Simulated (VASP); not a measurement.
Level of theory: RPBE GGA, VASP's PBE PAW potentials (set 64) (plane waves; VASP).

A VASP calculation is set up with these files.

**POSCAR**
```
Ge
1
    0.0000000000     2.9620739960     2.9620739960
    2.9620739960     0.0000000000     2.9620739960
    2.9620739960     2.9620739960     0.0000000000
Ge
2
Direct
  0.0000000000   0.0000000000   0.0000000000
  0.2500000000   0.2500000000   0.2500000000
```

File KPOINTS:
```
Automatic mesh
0
Gamma
11 11 11
0 0 0
```

**INCAR**
```
ALGO = Normal
EDIFF = 1E-7
ENCUT = 520
GGA = RP
ISIF = 2
ISMEAR = 1
LASPH = T
LCHARG = F
LMAXMIX = 4
LREAL = F
LWAVE = F
NELM = 100
PREC = Accurate
SIGMA = 0.1
SYSTEM = Ge
```

POTCAR, in this order: Ge_d (PBE.64 set). Program: vasp_std.

The resulting files:

**OSZICAR**
```
       N       E                     dE             d eps       ncg     rms          rms(c)
DAV:   1     0.163791075902E+03    0.16379E+03   -0.15552E+04  2034   0.405E+03
DAV:   2     0.131454904679E+02   -0.15065E+03   -0.14844E+03  2040   0.528E+02
DAV:   3    -0.765835388146E+01   -0.20804E+02   -0.20584E+02  2222   0.149E+02
DAV:   4    -0.834598324608E+01   -0.68763E+00   -0.68597E+00  2298   0.305E+01
DAV:   5    -0.835831732689E+01   -0.12334E-01   -0.12329E-01  2288   0.430E+00    0.282E+00
DAV:   6    -0.834424056844E+01    0.14077E-01   -0.15944E-02  2394   0.185E+00    0.170E+00
DAV:   7    -0.833823240062E+01    0.60082E-02   -0.37839E-02  2068   0.242E+00    0.177E-01
DAV:   8    -0.834108929078E+01   -0.28569E-02   -0.86542E-03  2392   0.142E+00    0.463E-02
DAV:   9    -0.834128608194E+01   -0.19679E-03   -0.68383E-04  2318   0.489E-01    0.292E-02
DAV:  10    -0.834146840712E+01   -0.18233E-03   -0.40114E-04  2496   0.129E-01    0.735E-03
DAV:  11    -0.834147604324E+01   -0.76361E-05   -0.31994E-05  2362   0.920E-02    0.296E-03
DAV:  12    -0.834147731378E+01   -0.12705E-05   -0.33535E-06  2108   0.174E-02    0.563E-04
DAV:  13    -0.834147724605E+01    0.67729E-07   -0.46113E-08  1878   0.225E-03
   1 F= -.83414772E+01 E0= -.83414439E+01  d E =-.100158E-03
```

File OUTCAR:
```
------------------------ aborting loop because EDIFF is reached ----------------------------------------
  FORCE on cell =-STRESS in cart. coord.  units (eV):
  Direction    XX          YY          ZZ          XY          YZ          ZX
  --------------------------------------------------------------------------------------
  Total       -0.8639863     -0.8639863     -0.8639863      0.0000000     -0.0000000      0.0000000
  in kB      -26.6317531    -26.6317531    -26.6317531      0.0000000     -0.0000000      0.0000000
  external PRESSURE =     -26.6317531 kB  Pullay stress =       0.0000000 kB
  volume of cell :       51.98
      direct lattice vectors                 reciprocal lattice vectors
     0.000000000  2.962073996  2.962073996    -0.168800645  0.168800645  0.168800645
     2.962073996  0.000000000  2.962073996     0.168800645 -0.168800645  0.168800645
     2.962073996  2.962073996  0.000000000     0.168800645  0.168800645 -0.168800645
 POSITION                                       TOTAL-FORCE (eV/Angst)
 -----------------------------------------------------------------------------------
      0.00000      0.00000      0.00000         0.000000      0.000000      0.000000
      1.48104      1.48104      1.48104        -0.000000     -0.000000     -0.000000
 -----------------------------------------------------------------------------------
    total drift:                               -0.000000      0.000000      0.000000
  FREE ENERGIE OF THE ION-ELECTRON SYSTEM (eV)
  ---------------------------------------------------
  free  energy   TOTEN  =        -8.3414772461 eV

  energy  without entropy=       -8.3413770877  energy(sigma->0) =       -8.34144386
```
(Selected blocks of OUTCAR.)

The compound is Ge in the diamond structure. This cell is one point of a volume scan, at 1.06 of the reference volume.
